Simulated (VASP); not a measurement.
# KLuTe2 (P1) in VASP: single point with r2SCAN

Aim: the single point of KLuTe2 with r2SCAN.

Everything below comes from runs of VASP 6.6.1. Logs are shortened: lines on timing, memory, paths and dates and some standing lists are left out, and cuts for length are marked.

**1. The structure**

The typed cell holds 4 atoms: a = 4.190 Å, b = 4.215 Å, c = 8.472 Å, α = 106.11°, β = 88.57°, γ = 120.07°.

The cell was built by a generator and needn't be a form met in nature.

**2. Single point, r2SCAN**

Input file POSCAR:

```
KLuTe2
1.0
    4.1897600700     -0.0096021800      0.0520060800
   -2.1031964200      3.6522877400     -0.0629846000
    0.1046761900     -2.5130525700      8.0902606300
Te Lu K
2 1 1
Direct
    0.2317940000      0.4625650000      0.6972820000
    0.7531670000      0.5311070000      0.3004760000
    0.5142970000      0.0090530000      0.4996700000
    0.0116220000      0.9925130000      0.9972860000
```

Input file INCAR.step1:

```
SYSTEM = KLuTe2
PREC = Accurate ; ENCUT = 520
ISMEAR = -5 ; SIGMA = 0.2481
LREAL = .False. ; LASPH = .True.
NELM = 100 ; GGA = PE
ALGO = Normal ; EDIFF = 1E-4
LWAVE = .True. ; LCHARG = .False.
```

Input file INCAR.step2:

```
SYSTEM = KLuTe2
PREC = Accurate ; ENCUT = 520
EDIFF = 1E-6 ; ISMEAR = 0
SIGMA = 0.2481 ; LREAL = .False.
LASPH = .True. ; NELM = 100
ALGO = Normal ; ISIF = 2
LWAVE = .False. ; LCHARG = .False.
METAGGA = R2SCAN ; LMIXTAU = .True.
LORBIT = 11 ; ISTART = 1
```

Input file KPOINTS:

```
Automatic mesh
0
Gamma
  5 5 3
  0 0.5 0.5
```

Potentials or basis: VASP PAW PBE potentials, release 64 (Te, Lu, K_sv).

Launch:

```sh
$ cat potpaw_PBE.64/Te/POTCAR potpaw_PBE.64/Lu/POTCAR potpaw_PBE.64/K_sv/POTCAR > POTCAR
$ cp INCAR.step1 INCAR
$ mpirun -np 1 vasp_std > vasp.out
$ cp INCAR.step2 INCAR
$ mpirun -np 1 vasp_std > vasp.out
```

OUTCAR:

```text
SYSTEM = KLuTe2
   PREC = Accurate
   ENCUT = 520
   EDIFF = 1E-6
   ISMEAR = 0
   LREAL = .False.
   LASPH = .True.
   NELM = 100
   ISIF = 2
   METAGGA = R2SCAN
   LORBIT = 11
   ISTART = 1

 ion  position               nearest neighbor table
   1  0.232  0.463  0.697-   3 2.87   3 2.87   3 2.97   4 3.33   4 3.47   4 3.48
   2  0.753  0.531  0.300-   3 2.82   3 2.91   3 3.00   4 3.39   4 3.47   4 3.48
   3  0.514  0.009  0.500-   2 2.82   1 2.87   1 2.87   2 2.91   1 2.97   2 3.00
   4  0.012  0.993  0.997-   1 3.33   2 3.39   2 3.47   1 3.47   2 3.48   1 3.48

  LATTYP: Found a triclinic cell.
 ALAT       =     7.2953672039
 B/A-ratio  =     0.5754307822
 C/A-ratio  =     1.7032626444
 COS(alpha) =     0.0019444513
 COS(beta)  =     0.3814244378
 COS(gamma) =     0.8665701119

  Lattice vectors:

 A1 = (   0.0166327700,  -7.2949733000,   0.0739631200)
 A2 = (  -2.0865636500,  -3.6426855600,   0.0109785200)
 A3 = (   8.2914767200,  -4.8011250900,  -7.9122853500)

Analysis of symmetry for initial positions (statically):
=====================================================================
 Subroutine PRICEL returns:
 Original cell was already a primitive cell.

 Routine SETGRP: Setting up the symmetry group for a
 triclinic supercell.

 Subroutine GETGRP returns: Found  1 space group operations
 (whereof  1 operations were pure point group operations)
 out of a pool of  2 trial point group operations.

The static configuration has the point symmetry C_1 .

Analysis of symmetry for dynamics (positions and initial velocities):
=====================================================================
 Subroutine PRICEL returns:
 Original cell was already a primitive cell.

 Routine SETGRP: Setting up the symmetry group for a
 triclinic supercell.

 Subroutine GETGRP returns: Found  1 space group operations
 (whereof  1 operations were pure point group operations)
 out of a pool of  2 trial point group operations.

The dynamic configuration has the point symmetry C_1 .

 Subroutine INISYM returns: Found  1 space group operations
 (whereof  1 operations are pure point group operations),
 and found     1 'primitive' translations

----------------------------------------------------------------------------------------

                                     Primitive cell

  volume of cell :     123.2274

[... 101 lines left out ...]
   TEBEG  =    0.0;   TEEND  =   0.0 temperature during run
   PSTRESS=    0.0 pullay stress
   NELECT =      46.0000    total number of electrons
   NUPDOWN=      -1.0000    fix difference up-down
   EMIN   =  10.00;   EMAX   =-10.00  energy-range for DOS
   EFERMI =   0.00;   METHOD = LEGACY
   ISMEAR =     0;   SIGMA  =   0.25  broadening in eV -4-tet -1-fermi 0-gaus
   EFERMI_NEDOS =   21; number of points for ismear=-14 and -15
   IALGO  =     38    algorithm
   IMIX   =      4    mixing-type and parameters
     AMIX     =   0.40;   BMIX     =  1.00
     AMIX_MAG =   1.60;   BMIX_MAG =  1.00
  volume/ion in A,a.u.               =      30.81       207.89
  Fermi-wavevector in a.u.,A,eV,Ry     =   1.178759  2.227532 18.904928  1.389473
  Thomas-Fermi vector in A             =   2.315082
   LORBIT       =     11    0 simple, 1 ext, 2 COOP (PROOUT), +10 PAW based schemes
   METAGGA = R2SCAN    functional components
   LHFCALC =     F    Hartree Fock is set to
   AEXX    =    0.0000 exact exchange contribution
   IVDW    =     0    specifies the selected vdW correction
   LEPSILON=     F    determine dielectric tensor
   LRPA    =     F    only Hartree local field effects (RPA)
 non-spin polarized calculation
 Gauss-broadening in eV      SIGMA  =   0.25
  energy-cutoff  :      520.00
  volume of cell :      123.23
 maximum number of plane-waves:      3331
   NGX = 15   NGY = 15   NGZ = 31

 number of electron      45.9999998 magnetization

 Free energy of the ion-electron system (eV)
  ---------------------------------------------------
  ext. energy  EPLUGINS =         0.00000000
  ---------------------------------------------------
  free energy    TOTEN  =      -100.82256611 eV

  energy without entropy =     -100.82256597  energy(sigma->0) =     -100.82256604

 E-fermi :   4.3392     XC(G=0):  -9.6504

 val. band max:        3.5100988485   @ k =  -0.0000  -0.1000   0.1667
 cond. band min:       5.1597281340   @ k =   0.0000   0.5000   0.1667
 fundamental gap:      1.6496292856
 Fermi energy:         4.3391537564

 k-point     1 :       0.0000    0.1000    0.1667
  band No.  band energies     occupation
      1     -54.0129      2.00000
      2     -27.9904      2.00000
      3     -24.0797      2.00000
      4     -24.0556      2.00000
      5     -24.0473      2.00000
      6     -10.7945      2.00000
[... 709 lines left out ...]
     26       7.6805      0.00000
     27       7.9411      0.00000

 [... further k-points ...]

------------------------ aborting loop because EDIFF is reached ----------------------------------------

  FORCE on cell =-STRESS in cart. coord.  units (eV):
  Direction    XX          YY          ZZ          XY          YZ          ZX
  --------------------------------------------------------------------------------------
  -------------------------------------------------------------------------------------
  Total        6.3484124      5.0636938      4.7129484     -0.5997899      1.0060998     -1.2510118
  in kB       82.5407785     65.8371256     61.2768050     -7.7983473     13.0811065    -16.2654036
  external PRESSURE =      69.8849031 kB  Pullay stress =       0.0000000 kB

 VOLUME and BASIS-vectors are now :
 -----------------------------------------------------------------------------
  energy-cutoff  :      520.00
  volume of cell :      123.23
      direct lattice vectors                 reciprocal lattice vectors
     4.189760070 -0.009602180  0.052006080     0.238499595  0.138027901  0.039789341
    -2.103196420  3.652287740 -0.062984600    -0.000430179  0.275026637  0.085436237
     0.104676190 -2.513052570  8.090260630    -0.001536480  0.001253872  0.124014778

 POSITION                                       TOTAL-FORCE (eV/Angst)
 -----------------------------------------------------------------------------------
      0.07129     -0.06511      5.62411        -0.034638      0.304315      1.212371
      2.07002      1.17741      2.43665         0.652125     -0.114075     -1.225919
      2.18804     -1.22757      4.06864        -0.473677     -0.218127     -0.046073
     -1.93436      1.11860      8.00640        -0.143810      0.027886      0.059621
 -----------------------------------------------------------------------------------
    total drift:                                0.000662     -0.002108     -0.000216

  FREE ENERGIE OF THE ION-ELECTRON SYSTEM (eV)
  ---------------------------------------------------
  free  energy   TOTEN  =      -100.8225661052 eV

  energy  without entropy=     -100.8225659707  energy(sigma->0) =     -100.82256604

 total charge

# of ion       s       p       d       f       tot
--------------------------------------------------
    1        1.350   2.260   0.017   0.000   3.627
    2        1.350   2.256   0.017   0.000   3.622
    3        2.221   6.095   0.839  14.013  23.168
    4        1.964   5.682   0.035   0.000   7.680
--------------------------------------------------
tot          6.883  16.293   0.907  14.013  38.097
```

OUTCAR.step1:

```text
SYSTEM = KLuTe2
   PREC = Accurate
   ENCUT = 520
   ISMEAR = -5
   LREAL = .False.
   LASPH = .True.
[... 956 lines left out ...]
      2.07002      1.17741      2.43665         0.620350     -0.115012     -1.203763
      2.18804     -1.22757      4.06864        -0.451135     -0.204648     -0.041941
     -1.93436      1.11860      8.00640        -0.131813      0.025215      0.055625
 -----------------------------------------------------------------------------------
    total drift:                                0.001592     -0.000042     -0.000217

  FREE ENERGIE OF THE ION-ELECTRON SYSTEM (eV)
  ---------------------------------------------------
  free  energy   TOTEN  =       -16.7238719248 eV

  energy  without entropy=      -16.7238719248  energy(sigma->0) =      -16.72387192
```

OSZICAR.step1:

```text
N       E                     dE             d eps       ncg     rms          rms(c)
DAV:   1     0.344119671693E+03    0.34412E+03   -0.19298E+04  2704   0.415E+03
DAV:   2     0.280105805976E+02   -0.31611E+03   -0.30754E+03  2319   0.603E+02
DAV:   3    -0.135937700725E+02   -0.41604E+02   -0.40859E+02  2624   0.139E+02
DAV:   4    -0.169719935380E+02   -0.33782E+01   -0.33634E+01  3696   0.312E+01
DAV:   5    -0.171122838745E+02   -0.14029E+00   -0.13995E+00  3005   0.542E+00    0.786E+00
DAV:   6    -0.167766950772E+02    0.33559E+00   -0.84225E-01  3533   0.220E+01    0.498E+00
DAV:   7    -0.167166415082E+02    0.60054E-01   -0.63494E-01  2869   0.410E+00    0.167E+00
DAV:   8    -0.167223864149E+02   -0.57449E-02   -0.62147E-02  3120   0.245E+00    0.542E-01
DAV:   9    -0.167232061720E+02   -0.81976E-03   -0.57669E-03  2568   0.400E-01    0.188E-01
DAV:  10    -0.167236605352E+02   -0.45436E-03   -0.72075E-04  2328   0.325E-01    0.631E-02
DAV:  11    -0.167238567748E+02   -0.19624E-03   -0.31362E-04  1672   0.138E-01    0.205E-02
DAV:  12    -0.167238719248E+02   -0.15150E-04   -0.30842E-05  1368   0.581E-02
   1 F= -.16723872E+02 E0= -.16723872E+02  d E =0.000000E+00
```

It took 6.4 min on 1 thread of Intel Xeon Platinum 8488C (Sapphire Rapids), shared host; peak memory 0.36 GiB.

Results:

| Property | Result |
| --- | --- |
| Free energy | -100.8226 eV |
| Pressure | 7.0 GPa |
| Largest force | 1.393 eV/Å |
| Band gap on the k mesh | 1.65 eV, indirect (least direct gap 2.51 eV) |
| Valence electrons inside the program's atomic spheres | Te 3.63, 3.62; Lu 23.17; K 7.68 |

Forces on the atoms (eV/Å):
```
Te  -0.035  0.304  1.212
Te   0.652 -0.114 -1.226
Lu  -0.474 -0.218 -0.046
K   -0.144  0.028  0.060
```

Stress tensor (GPa, compression positive):
```
 8.25 -0.78 -1.63
-0.78  6.58  1.31
-1.63  1.31  6.13
```

Levels at points of the mesh, in eV from the valence-band top:
```csv
k point,band 20,band 21,band 22,band 23,band 24,band 25,band 26,band 27
"(0.00, 0.50, 0.50)",-2.06,-1.77,-1.67,-1.13,1.93,3.98,4.05,4.49
```

Caveat: the PAW data sets were made with another functional, which shifts forces and pressure a little; spin-orbit coupling is left out, which moves the levels of the heavy elements. r2SCAN opens gaps a little over a GGA but as a rule still falls short of measured ones.
